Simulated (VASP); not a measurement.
All values below come from LDA (Ceperley-Alder, Perdew-Zunger), VASP's LDA PAW potentials (set 64) (plane waves; VASP 6.6.1).

VASP input:

### POSCAR
```
CuZn
1
    2.8463761627     0.0000000000     0.0000000000
    0.0000000000     2.8463761627     0.0000000000
    0.0000000000     0.0000000000     2.8463761627
Zn Cu
1 1
Direct
  0.5000000000   0.5000000000   0.5000000000
  0.0000000000   0.0000000000   0.0000000000
```

### INCAR
```
SYSTEM = CuZn
PREC = Accurate
ENCUT = 500
EDIFF = 1E-6
NELM = 100
ALGO = Normal
LREAL = .FALSE.
LASPH = .TRUE.
ISMEAR = 1
SIGMA = 0.1
LMAXMIX = 4
LWAVE = .FALSE.
LCHARG = .FALSE.
IBRION = 2
ISIF = 3
NSW = 40
EDIFFG = -0.02
PSTRESS = 50
```

KPOINTS:
```
K-points
0
Gamma
 13 13 13
0 0 0
```

POTCAR, in this order: Zn Cu (LDA.64 set). Program: vasp_std.

Q: What does the run give for the energy per atom (σ→0), pressure, band gap (on the k-mesh)?

A: 
energy per atom (σ→0): -3.389 eV/atom
band gap (on the k-mesh): none (metal, semimetal or under 0.01 eV)
pressure: 5.05 GPa

### OSZICAR
```
...
DAV:   6    -0.768208774229E+01    0.36774E+00   -0.17562E+01  2770   0.119E+02    0.582E+00
DAV:   7    -0.679685636807E+01    0.88523E+00   -0.40018E+00  2776   0.117E+02    0.275E+00
DAV:   8    -0.679117896837E+01    0.56774E-02   -0.18161E-01  2956   0.580E+00    0.145E+00
DAV:   9    -0.677881031823E+01    0.12369E-01   -0.17159E-02  3407   0.334E+00    0.111E-01
DAV:  10    -0.677875038530E+01    0.59933E-04   -0.74637E-04  4010   0.556E-01    0.378E-02
DAV:  11    -0.677875026861E+01    0.11669E-06   -0.62958E-05  3231   0.287E-01    0.897E-03
DAV:  12    -0.677875066236E+01   -0.39374E-06   -0.72899E-06  3147   0.798E-02
   1 F= -.60590759E+01 E0= -.60589218E+01  d E =-.605908E+01
```

The compound is CuZn in the CsCl type structure. It was relaxed first under an external pressure of 5 GPa. With PSTRESS set, F and E0 in the last line of OSZICAR include the pressure-volume term (an enthalpy), while the energy per atom given above leaves it out. The electron count is odd and the run is not spin-polarised, which forces a metal.
